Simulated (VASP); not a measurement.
Data:

```xyz
3
Lattice="1.4942 -2.5881 0.0000 1.4942 2.5881 0.0000 0.0000 0.0000 3.2706" Properties=species:S:1:pos:R:3 pbc="T T T"
Al     0.0000     0.0000     3.2706
B      1.4942     0.8627     1.6353
B      1.4942    -0.8627     1.6353
```

Level of theory: r2SCAN meta-GGA, VASP's PBE PAW potentials (set 64) (plane waves; VASP). Numerical set-up: 600 eV cut-off, 12×12×10 Γ-centred mesh, first-order Methfessel-Paxton smearing of 0.10 eV, potentials Al B.

Q: Estimate the energy per atom (σ→0), band gap (on the k-mesh) with the smallest direct gap where there is one.

A: 
```
Item                                                        Result
------------------------  ----------------------------------------
band gap (on the k-mesh)  none (metal, semimetal or under 0.01 eV)
energy per atom (σ→0)                               -7.191 eV/atom
```

The absolute energy has meaning only against runs of the same code, potentials and settings.

The compound is AlB2 in the AlB2 type structure. It was relaxed first. The electron count is odd and the run is not spin-polarised, which forces a metal.
